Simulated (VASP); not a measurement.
```xyz
4
Lattice="3.8678 0.0000 0.0000 0.0000 3.8098 0.0000 0.0000 0.0000 4.9769" Properties=species:S:1:pos:R:3 pbc="T T T"
Sn     1.9339     0.0000     3.8075
Sn     0.0000     1.9049     1.1694
O      1.9339     1.9049     0.0139
O      0.0000     0.0000     4.9629
```

Level of theory: PBE GGA, VASP's PBE PAW potentials (set 64) (plane waves; VASP). Settings: 600 eV cut-off, 6×6×4 Γ-centred mesh, Gaussian smearing of 0.050 eV, potentials Sn_d O.

Without a dispersion term in the relaxation, distances and binding between the weakly bound layers, chains or molecules are unreliable, and so is what depends on them.

### Question
Estimate the energy per atom (σ→0), pressure.

### Answer

| Item | Result |
|---|---|
| energy per atom (σ→0) | -5.681 eV/atom |
| pressure | 1.08 GPa |

Total energies compare only between runs with the same potentials, cut-off and functional.

The compound is SnO in the litharge structure. This cell was strained or had an atom moved on purpose. Symmetry was kept, so distortions that lower it aren't found.
